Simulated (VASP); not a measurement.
TiS₂ (1T layered) is relaxed at rising pressure, each step from the one before. Symmetry mostly holds the structure type, and other phases were not tried. The mesh follows the cell, and a change of mesh leaves a small step in the series.

Data:

```
CELL_PARAMETERS angstrom
      1.67285    -2.89747     0.00000
      1.67285     2.89747     0.00000
      0.00000     0.00000     5.60788
ATOMIC_POSITIONS crystal
  Ti 0.00000 0.00000 0.00000
  S  0.33333 0.66667 0.25482
  S  0.66667 0.33333 0.74518
```

Level of theory: PBEsol GGA, VASP's PBE PAW potentials (set 64) (plane waves; VASP). Numerical set-up: 500 eV cut-off, 11×11×6 Γ-centred mesh, first-order Methfessel-Paxton smearing of 0.10 eV, potentials Ti_sv S.

Without a dispersion term in the relaxation, distances and binding between the weakly bound layers, chains or molecules are unreliable, and so is what depends on them.

```
P (GPa)  V (Å³/atom)  H − H(0) (eV/atom)  space group  gap on the mesh (eV)   k-mesh
-------  -----------  ------------------  -----------  --------------------  -------
0              18.12               0.000        P-3m1                  0.00  11×11×6
5              16.47               0.538        P-3m1                  0.00  11×11×6
10             15.53               1.037        P-3m1                  0.00  11×11×6
20               [?]                 [?]        P-3m1                  0.00  11×11×6
30               [?]                 [?]        P-3m1                  0.00  12×12×6
45             12.35               4.026        P-3m1                  0.00  12×12×6
```

Task: Some entries are withheld; supply them.

Result: 
- 30, V (Å³/atom): 13.35
- 30, H − H(0) (eV/atom): 2.825
- 20, V (Å³/atom): 14.24
- 20, H − H(0) (eV/atom): 1.964

Pressures at which the relaxation failed are left out.

The compound is TiS2 in the 1T layered structure.
